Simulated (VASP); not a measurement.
# MoS2 (relaxed from the layer:2H-MoS2 structure): computed properties

Computed with r2SCAN meta-GGA, VASP's PBE PAW potentials (set 64) (plane waves; VASP).

```json
{
 "space_group": "P-6m2 (187)",
 "cell": "a = 3.1851 Å, b = 3.1851 Å, c = 18.7254 Å, α = 90.00°, β = 90.00°, γ = 120.00°",
 "band gap (over mesh and band path)": "1.68 eV",
 "smallest direct gap (over mesh and band path)": "1.77 eV",
 "band_edge_character": "indirect, Γ to K"
}
```

```cif
data_MoS2
_chemical_formula_sum 'Mo1 S2'
_space_group_name_H-M_alt 'P 1'
_space_group_IT_number 1
_cell_length_a 3.18513
_cell_length_b 3.18513
_cell_length_c 18.72535
_cell_angle_alpha 90.000
_cell_angle_beta 90.000
_cell_angle_gamma 120.000
loop_
_space_group_symop_operation_xyz
  'x, y, z'
loop_
_atom_site_label
_atom_site_type_symbol
_atom_site_fract_x
_atom_site_fract_y
_atom_site_fract_z
_atom_site_occupancy
Mo1 Mo 0.66667 0.33333 0.50000 1
S1 S 0.33333 0.66667 0.41712 1
S2 S 0.33333 0.66667 0.58288 1
```

The cell holds vacuum, so volume and density refer to the whole cell. The cell holds a wide vacuum, so values per volume refer to the whole cell.

The cell is a single layer with vacuum, built from a generated structure; c only sets the spacing between layers and isn't a property of the material. The run leaves out spin–orbit coupling, which raises the valence band edge at K. The indirect gap is this calculation's result: measured MoS2 monolayers have a direct gap at K.
